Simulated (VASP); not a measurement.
VASP input:

KPOINTS:
```
Automatic mesh
0
Gamma
5 5 3
0 0 0
```

### INCAR
```
SYSTEM = CdI2
PREC = Accurate
ENCUT = 400
EDIFF = 1E-6
NELM = 100
ALGO = Normal
LREAL = .FALSE.
LASPH = .TRUE.
ISMEAR = 1
SIGMA = 0.8
GGA = PE
LMAXMIX = 4
LWAVE = .FALSE.
LCHARG = .FALSE.
ISIF = 2
```

### POSCAR
```
CdI2
1
    2.1624000000    -3.7453870000     0.0000000000
    2.1624000000     3.7453870000     0.0000000000
    0.0000000000     0.0000000000     6.9972000000
Cd I
1 2
Direct
  0.0000000000   0.0000000000   0.0000000000
  0.3333330000   0.6666670000   0.2490000000
  0.6666670000   0.3333330000   0.7510000000
```

POTCAR, in this order: Cd I (PBE.64 set). Program: vasp_std.

Task: Does this input run properly? What does VASP do?

Result: There is a fault: SIGMA is far too large. The run ends without an error. Against the sound run, the energy per atom (σ→0) rises by 0.012 eV/atom; the pressure decreases by 0.19 GPa.

File standard output:
```
 POSCAR found type information on POSCAR CdI
 POSCAR found :  2 types and       3 ions
 Reading from existing POTCAR
 Reading from existing POTCAR
 LDA part: xc-table for (Slater+PW92), standard interpolation
 POSCAR, INCAR and KPOINTS ok, starting setup
 WAVECAR not read
 entering main loop
       N       E                     dE             d eps       ncg     rms          rms(c)
DAV:   1     0.140711395573E+03    0.14071E+03   -0.10058E+04   408   0.105E+03
DAV:   2     0.151869872013E+01   -0.13919E+03   -0.13731E+03   525   0.253E+02
DAV:   3    -0.567870631906E+01   -0.71974E+01   -0.71842E+01   449   0.603E+01
DAV:   4    -0.579414233693E+01   -0.11544E+00   -0.11542E+00   667   0.715E+00
DAV:   5    -0.579450473907E+01   -0.36240E-03   -0.36240E-03   493   0.382E-01    0.586E+00
DAV:   6    -0.546025942426E+01    0.33425E+00   -0.75126E-01   435   0.862E+00    0.500E+00
DAV:   7    -0.543309185256E+01    0.27168E-01   -0.22009E-01   470   0.300E+00    0.218E+00
DAV:   8    -0.543300642462E+01    0.85428E-04   -0.26051E-02   461   0.191E+00    0.385E-01
DAV:   9    -0.543292338611E+01    0.83039E-04   -0.29902E-03   481   0.608E-01    0.110E-01
DAV:  10    -0.543294222214E+01   -0.18836E-04   -0.33938E-04   471   0.195E-01    0.376E-02
DAV:  11    -0.543295801557E+01   -0.15793E-04   -0.36940E-05   498   0.521E-02    0.171E-02
DAV:  12    -0.543295802781E+01   -0.12240E-07   -0.18675E-06   464   0.115E-02
   1 F= -.54329580E+01 E0= -.54824116E+01  d E =0.148361E+00
```

OUTCAR:
```
------------------------ aborting loop because EDIFF is reached ----------------------------------------
  FORCE on cell =-STRESS in cart. coord.  units (eV):
  Direction    XX          YY          ZZ          XY          YZ          ZX
  --------------------------------------------------------------------------------------
  Total       -0.2347168     -0.2347169     -0.1618335      0.0000000      0.0000000      0.0000000
  in kB       -3.3179345     -3.3179351     -2.2876626      0.0000000      0.0000000      0.0000000
  external PRESSURE =      -2.9745107 kB  Pullay stress =       0.0000000 kB
  volume of cell :      113.34
      direct lattice vectors                 reciprocal lattice vectors
     2.162400000 -3.745387000  0.000000000     0.231224565 -0.133497553  0.000000000
     2.162400000  3.745387000  0.000000000     0.231224565  0.133497553  0.000000000
     0.000000000  0.000000000  6.997200000     0.000000000  0.000000000  0.142914309
  FREE ENERGIE OF THE ION-ELECTRON SYSTEM (eV)
  ---------------------------------------------------
  free  energy   TOTEN  =        -5.4329580278 eV

  energy  without entropy=       -5.5813187718  energy(sigma->0) =       -5.48241161
```
(Selected blocks of OUTCAR.)

To mend it, set ISMEAR = 0, set SIGMA = 0.05.

The mended run (PBE GGA, plane waves, VASP's PBE PAW potentials (set 64)) converges, and its OSZICAR ends with
```
   1 F= -.55170062E+01 E0= -.55170062E+01  d E =-.302269E-11
```

The compound is CdI2 in the 1T layered structure. The cell was not relaxed at this level.
